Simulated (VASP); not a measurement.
## TiRuN2: relaxation of cell and atoms with PBE

Crystal: TiRuN2.

```xyz
4
Lattice="3.0911 0.0000 0.0000 -1.5455 2.6769 0.0000 0.0000 0.0000 5.2252" Properties=species:S:1:pos:R:3 pbc="T T T"
Ti   -1.5455    2.6769    5.0229
Ru    0.0000    1.7846    2.0954
N     0.0000    1.7846    4.1125
N     1.5455    0.8923    1.1640
```

The cell was built by a generator and needn't be a form met in nature.

```yaml
Program: VASP 6.6.1
Task: relaxation of cell and atoms
Functional: PBE
Potentials_or_basis: VASP PAW PBE potentials, release 64 (Ti_sv, Ru_pv, N)
Cutoff: 520 eV
k_mesh: 12 × 12 × 6
Occupations: gaussian, width 0.1 eV
Spin: no spin polarisation
Further_INCAR_settings: ALGO = Normal; EDIFF = 1e-07; IBRION = 2; POTIM = 0.3; EDIFFG = -0.005; NSW = 60; ISIF = 3
```

The relaxed volume is 10.81 Å³/atom. The relaxed cell is a = 3.091 Å, b = 3.091 Å, c = 5.226 Å, α = 90.00°, β = 90.00°, γ = 120.00°. The space group after relaxing (to 0.05 Å) is P3m1 (No. 156). The energy gained by relaxing is 0.0 meV/atom and the ionic steps are 2. The pressure after relaxing is 0.0 GPa. The band gap on the k mesh is none (metal or under the smearing width).

Forces in eV/Å, atoms in the order of the input:
```
Ti   0.000  0.000  0.002
Ru   0.000  0.000 -0.002
N    0.000  0.000  0.001
N    0.000  0.000 -0.001
```

Final structure:
```xyz
4
Lattice="3.0913 0.0000 0.0000 -1.5456 2.6771 0.0000 0.0000 0.0000 5.2255" Properties=species:S:1:pos:R:3 pbc="T T T"
Ti    1.5456    2.6771    5.0234
Ru    0.0000    1.7848    2.0957
N     0.0000    1.7848    4.1126
N     1.5456    0.8924    1.1638
```

Levels at points of the mesh, in eV from the Fermi level:
```
           k point  band 14  band 15  band 16  band 17  band 18  band 19  band 20  band 21  band 22
(0.00, 0.00, 0.00)    -4.00    -4.00    -2.17    -2.17     0.44     0.70     0.70     1.62     2.31
(0.50, 0.00, 0.00)    -4.66    -3.25    -2.51    -0.72    -0.59    -0.08     0.60     1.52     1.81
(0.00, 0.00, 0.50)    -3.84    -3.84    -1.76    -1.76    -0.42     0.80     0.80     1.18     1.18
(0.50, 0.00, 0.50)    -4.92    -3.74    -1.74    -0.83    -0.68     0.49     1.51     1.51     1.81
```

Run time: 54 s on 4 MPI ranks on Intel(R) Xeon(R) Platinum 8259CL CPU @ 2.50GHz (Skylake/Cascade Lake) (shared host), peak memory 0.23 GiB a rank.
